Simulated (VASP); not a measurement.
# LaHg (Pm-3m) in VASP: single point with r2SCAN

Aim: the single point of LaHg with r2SCAN.

Program: VASP 6.6.1. These are calculated values, not measurements. Logs are shortened: lines on timing, memory, paths and dates and some standing lists are left out, and cuts for length are marked.

### 1 The cell of the first run

Symmetry: Pm-3m, No. 221, cubic system. Conventional cell: a = 3.810 Å, b = 3.810 Å, c = 3.810 Å, α = 90.00°, β = 90.00°, γ = 90.00°. Within 4.3 Å of Hg (site symmetry m-3m) lie 8 La at 3.30 Å and 6 Hg at 3.81 Å. La (site symmetry m-3m) has 8 Hg at 3.30 Å and 6 La at 3.81 Å within 4.3 Å.

### 2 Single point, r2SCAN

Input file POSCAR:

```
LaHg
1.0
    3.8103530000      0.0000000000      0.0000000000
    0.0000000000      3.8103530000      0.0000000000
    0.0000000000      0.0000000000      3.8103530000
Hg La
1 1
Direct
    0.0000000000      0.0000000000      0.0000000000
    0.5000000000      0.5000000000      0.5000000000
```

Input file INCAR.step1:

```
PREC     = Accurate       # precision mode
ENCUT    = 550            # plane-wave cutoff, eV
ISMEAR   = -1             # smearing method
SIGMA    = 0.1            # smearing width, eV
LREAL    = False          # projectors in reciprocal space
LASPH    = True           # aspherical terms in the spheres
NELM     = 200            # most SCF steps
NBANDS   = 18             # bands
GGA      = PE             # functional
ALGO     = Normal         # electronic algorithm
EDIFF    = 1E-5           # SCF threshold, eV
LWAVE    = True           # write WAVECAR
LCHARG   = False          # write CHGCAR
GGA_COMPAT= False        
LMAXMIX  = 6              # l up to which the mixer works
```

Input file INCAR.step2:

```
PREC     = Accurate       # precision mode
ENCUT    = 550            # plane-wave cutoff, eV
EDIFF    = 1E-6           # SCF threshold, eV
ISMEAR   = -1             # smearing method
SIGMA    = 0.1            # smearing width, eV
LREAL    = False          # projectors in reciprocal space
LASPH    = True           # aspherical terms in the spheres
NELM     = 200            # most SCF steps
ALGO     = Normal         # electronic algorithm
ISIF     = 2              # what is computed and relaxed
LWAVE    = False          # write WAVECAR
LCHARG   = False          # write CHGCAR
METAGGA  = R2SCAN         # meta-GGA
LMIXTAU  = True         
NBANDS   = 18             # bands
ISTART   = 1            
GGA_COMPAT= False        
LMAXMIX  = 6              # l up to which the mixer works
```

Input file KPOINTS:

```
regular mesh
0
Gamma
  9 9 9
```

Potentials or basis: VASP PAW PBE potentials, release 64 (Hg, La).

Launch:

```
$ cat potpaw_PBE.64/Hg/POTCAR potpaw_PBE.64/La/POTCAR > POTCAR
$ cp INCAR.step1 INCAR
$ mpirun -np 1 vasp_std > vasp.out
$ cp INCAR.step2 INCAR
$ mpirun -np 1 vasp_std > vasp.out
```

OUTCAR:

```text
PREC = Accurate
   ENCUT = 550
   EDIFF = 1E-6
   ISMEAR = -1
   LREAL = False
   LASPH = True
   NELM = 200
   ISIF = 2
   METAGGA = R2SCAN
   ISTART = 1

 ion  position               nearest neighbor table
   1  0.000  0.000  0.000-   2 3.30   2 3.30   2 3.30   2 3.30   2 3.30   2 3.30   2 3.30   2 3.30

   2  0.500  0.500  0.500-   1 3.30   1 3.30   1 3.30   1 3.30   1 3.30   1 3.30   1 3.30   1 3.30

  LATTYP: Found a simple cubic cell.
 ALAT       =     3.8103530000

  Lattice vectors:

 A1 = (   3.8103530000,   0.0000000000,   0.0000000000)
 A2 = (   0.0000000000,   3.8103530000,   0.0000000000)
 A3 = (   0.0000000000,   0.0000000000,   3.8103530000)

Analysis of symmetry for initial positions (statically):
=====================================================================
 Subroutine PRICEL returns:
 Original cell was already a primitive cell.

 Routine SETGRP: Setting up the symmetry group for a
 simple cubic supercell.

 Subroutine GETGRP returns: Found 48 space group operations
 (whereof 48 operations were pure point group operations)
 out of a pool of 48 trial point group operations.

The static configuration has the point symmetry O_h .

Analysis of symmetry for dynamics (positions and initial velocities):
=====================================================================
 Subroutine PRICEL returns:
 Original cell was already a primitive cell.

 Routine SETGRP: Setting up the symmetry group for a
 simple cubic supercell.

 Subroutine GETGRP returns: Found 48 space group operations
 (whereof 48 operations were pure point group operations)
 out of a pool of 48 trial point group operations.

The dynamic configuration has the point symmetry O_h .

 Subroutine INISYM returns: Found 48 space group operations
 (whereof 48 operations are pure point group operations),
 and found     1 'primitive' translations

----------------------------------------------------------------------------------------

                                     Primitive cell

  volume of cell :      55.3217

  direct lattice vectors                    reciprocal lattice vectors
     3.810353000  0.000000000  0.000000000     0.262442876  0.000000000  0.000000000
     0.000000000  3.810353000  0.000000000     0.000000000  0.262442876  0.000000000
     0.000000000  0.000000000  3.810353000     0.000000000  0.000000000  0.262442876

  length of vectors
     3.810353000  3.810353000  3.810353000     0.262442876  0.262442876  0.262442876

  position of ions in fractional coordinates (direct lattice)
     0.000000000  0.000000000  0.000000000
     0.500000000  0.500000000  0.500000000

  ion indices of the primitive-cell ions
   primitive index   ion index
                 1           1
                 2           2

----------------------------------------------------------------------------------------

 KPOINTS: regular mesh

Automatic generation of k-mesh.
 Grid dimensions read from file:
 generate k-points for:    9    9    9

 Generating k-lattice:

  Cartesian coordinates                     Fractional coordinates (reciprocal lattice)
     0.029160320  0.000000000  0.000000000     0.111111111  0.000000000  0.000000000
     0.000000000  0.029160320  0.000000000     0.000000000  0.111111111  0.000000000
     0.000000000  0.000000000  0.029160320     0.000000000  0.000000000  0.111111111

  Length of vectors
     0.029160320  0.029160320  0.029160320

  Shift w.r.t. Gamma in fractional coordinates (k-lattice)
     0.000000000  0.000000000  0.000000000

 Subroutine IBZKPT returns following result:
 ===========================================

 Found     35 irreducible k-points:

 Following reciprocal coordinates:
            Coordinates               Weight
  0.000000  0.000000  0.000000      1.000000
  0.111111  0.000000  0.000000      6.000000
  0.222222  0.000000  0.000000      6.000000
  0.333333  0.000000  0.000000      6.000000
  0.444444  0.000000  0.000000      6.000000
  0.111111  0.111111  0.000000     12.000000
[... 16 lines left out ...]
  0.333333  0.333333  0.111111     24.000000
  0.444444  0.333333  0.111111     48.000000
 [... further k-points ...]
   k-points           NKPTS =     35   k-points in BZ     NKDIM =     35   number of bands    NBANDS=     18
   number of dos      NEDOS =    301   number of ions     NIONS =      2
   total plane-waves  NPLWV =  27000
   dimension x,y,z NGX =    30 NGY =   30 NGZ =   30
   dimension x,y,z NGXF=    60 NGYF=   60 NGZF=   60
   ions per type =               1   1
   NGX,Y,Z   is equivalent  to a cutoff of  13.09, 13.09, 13.09 a.u.
   NGXF,Y,Z  is equivalent  to a cutoff of  26.18, 26.18, 26.18 a.u.
 SYSTEM =  unknown system
   PREC   = accura    normal or accurate (medium, high low for compatibility)
   ISTART =      1    job   : 0-new  1-cont  2-samecut
   ICHARG =      0    charge: 1-file 2-atom 10-const
   ISPIN  =      1    spin polarized calculation?
   LNONCOLLINEAR =      F non collinear calculations
   LSORBIT =      F    spin-orbit coupling
   LASPH  =      T    aspherical Exc in radial PAW
   ENCUT  =  550.0 eV  40.42 Ry    6.36 a.u.   7.29  7.29  7.29*2*pi/ulx,y,z
   NELM   =    200;   NELMIN=  2; NELMDL=  0     # of ELM steps
   EDIFF  = 0.1E-05   stopping-criterion for ELM
   LREAL  =      F    real-space projection
   EDIFFG = 0.1E-04   stopping-criterion for IOM
   NSW    =      0    number of steps for IOM
   IBRION =     -1    ionic relax: 0-MD 1-quasi-New 2-CG
   NFREE  =      0    steps in history (QN), initial steepest desc. (CG)
   ISIF   =      2    stress and relaxation
   ISYM   =      2    0-nonsym 1-usesym 2-fastsym
   POTIM  = 0.5000    time-step for ionic-motion
   TEBEG  =    0.0;   TEEND  =   0.0 temperature during run
   PSTRESS=    0.0 pullay stress
   NELECT =      23.0000    total number of electrons
   NUPDOWN=      -1.0000    fix difference up-down
   EMIN   =  10.00;   EMAX   =-10.00  energy-range for DOS
   EFERMI =   0.00;   METHOD = LEGACY
   ISMEAR =    -1;   SIGMA  =   0.10  broadening in eV -4-tet -1-fermi 0-gaus
   EFERMI_NEDOS =   21; number of points for ismear=-14 and -15
   IALGO  =     38    algorithm
   IMIX   =      4    mixing-type and parameters
     AMIX     =   0.40;   BMIX     =  1.00
     AMIX_MAG =   1.60;   BMIX_MAG =  1.00
  volume/ion in A,a.u.               =      27.66       186.66
  Fermi-wavevector in a.u.,A,eV,Ry     =   1.221853  2.308967 20.312469  1.492924
  Thomas-Fermi vector in A             =   2.357020
   LORBIT       =      0    0 simple, 1 ext, 2 COOP (PROOUT), +10 PAW based schemes
   METAGGA = R2SCAN    functional components
   LHFCALC =     F    Hartree Fock is set to
   AEXX    =    0.0000 exact exchange contribution
   IVDW    =     0    specifies the selected vdW correction
   LEPSILON=     F    determine dielectric tensor
   LRPA    =     F    only Hartree local field effects (RPA)
 non-spin polarized calculation
  energy-cutoff  :      550.00
  volume of cell :       55.32
 maximum number of plane-waves:      1647
 NGX is ok and might be reduce to    30
   NGX = 15   NGY = 15   NGZ = 15

 number of electron      23.0000004 magnetization

 Free energy of the ion-electron system (eV)
  ---------------------------------------------------
  ext. energy  EPLUGINS =         0.00000000
  ---------------------------------------------------
  free energy    TOTEN  =       -80.24793866 eV

  energy without entropy =      -80.16942934  energy(sigma->0) =      -80.20868400

 E-fermi :   7.1264     XC(G=0): -11.2121

 val. band max:        7.0968841767   @ k =   0.2222   0.0000   0.0000
 cond. band min:       7.1346274423   @ k =   0.1111   0.0000   0.0000
 fundamental gap:      0.0377432656
 Fermi energy:         7.1263736662

 k-point     1 :       0.0000    0.0000    0.0000
  band No.  band energies     occupation
      1     -27.2236      2.00000
      2     -10.2199      2.00000
      3     -10.2199      2.00000
      4     -10.2199      2.00000
      5      -1.0581      2.00000
      6      -1.0581      2.00000
[... 10 lines left out ...]
     17       9.0683      0.00000
     18       9.0683      0.00000

 k-point     2 :       0.1111    0.0000    0.0000
  band No.  band energies     occupation
      1     -27.2164      2.00000
      2     -10.3194      2.00000
      3     -10.2145      2.00000
      4     -10.2145      2.00000
      5      -1.0433      2.00000
      6      -0.9908      2.00000
[... 10 lines left out ...]
     17       9.0830      0.00000
     18       9.0830      0.00000

 k-point     3 :       0.2222    0.0000    0.0000
  band No.  band energies     occupation
      1     -27.1983      2.00000
      2     -10.5599      2.00000
      3     -10.2010      2.00000
      4     -10.2010      2.00000
      5      -1.0053      2.00000
      6      -0.8233      2.00000
[... 10 lines left out ...]
     17       9.1257      0.00000
     18       9.1257      0.00000

 k-point     4 :       0.3333    0.0000    0.0000
  band No.  band energies     occupation
      1     -27.1776      2.00000
      2     -10.8162      2.00000
      3     -10.1855      2.00000
      4     -10.1855      2.00000
      5      -0.9613      2.00000
      6      -0.6392      2.00000
[... 375 lines left out ...]
      4     -10.2193      2.00000
      5      -0.8151      2.00000
      6      -0.7776      2.00000
[... 10 lines left out ...]
     17       9.2557      0.00000
     18       9.2865      0.00000

 k-point    23 :       0.3333    0.3333    0.1111
  band No.  band energies     occupation
      1     -27.1290      2.00000
      2     -10.7130      2.00000
      3     -10.6673      2.00000
      4     -10.2079      2.00000
      5      -0.8294      2.00000
      6      -0.7895      2.00000
[... 10 lines left out ...]
     17       9.2705      0.00000
     18       9.3556      0.00000

 k-point    24 :       0.4444    0.3333    0.1111
  band No.  band energies     occupation
      1     -27.1165      2.00000
      2     -10.8306      2.00000
      3     -10.6573      2.00000
      4     -10.1894      2.00000
      5      -0.8564      2.00000
      6      -0.8281      2.00000
[... 10 lines left out ...]
     17       9.3199      0.00000
     18       9.3643      0.00000

 [... further k-points ...]
[... 5 lines left out ...]
  --------------------------------------------------------------------------------------
  -------------------------------------------------------------------------------------
  Total        1.5832229      1.5832229      1.5832229      0.0000000      0.0000000     -0.0000000
  in kB       45.8518643     45.8518643     45.8518643      0.0000000      0.0000000     -0.0000000
  external PRESSURE =      45.8518643 kB  Pullay stress =       0.0000000 kB

 VOLUME and BASIS-vectors are now :
 -----------------------------------------------------------------------------
  energy-cutoff  :      550.00
  volume of cell :       55.32
      direct lattice vectors                 reciprocal lattice vectors
     3.810353000  0.000000000  0.000000000     0.262442876  0.000000000  0.000000000
     0.000000000  3.810353000  0.000000000     0.000000000  0.262442876  0.000000000
     0.000000000  0.000000000  3.810353000     0.000000000  0.000000000  0.262442876

 POSITION                                       TOTAL-FORCE (eV/Angst)
 -----------------------------------------------------------------------------------
      0.00000      0.00000      0.00000         0.000000      0.000000      0.000000
      1.90518      1.90518      1.90518         0.000000      0.000000      0.000000
 -----------------------------------------------------------------------------------
    total drift:                               -0.000000     -0.000000     -0.000000

  FREE ENERGIE OF THE ION-ELECTRON SYSTEM (eV)
  ---------------------------------------------------
  free  energy   TOTEN  =       -80.2479386636 eV

  energy  without entropy=      -80.1694293373  energy(sigma->0) =      -80.20868400
```

It took 4.2 min on 1 thread of Intel Xeon 8481C, shared host; peak memory 0.21 GiB.

What came out:

| Property | Result |
| --- | --- |
| Free energy | -80.2479 eV |
| Pressure | 4.6 GPa |
| Band gap on the k mesh | zero (an odd number of electrons rules out a gap without spin polarisation) |

Caveat: the cell stands under pressure; the PAW data sets were made with another functional, which shifts forces and pressure a little; spin-orbit coupling is left out, which moves the levels of the heavy elements.

The gap in the log of VASP goes by the Fermi energy; the results here count the filled bands.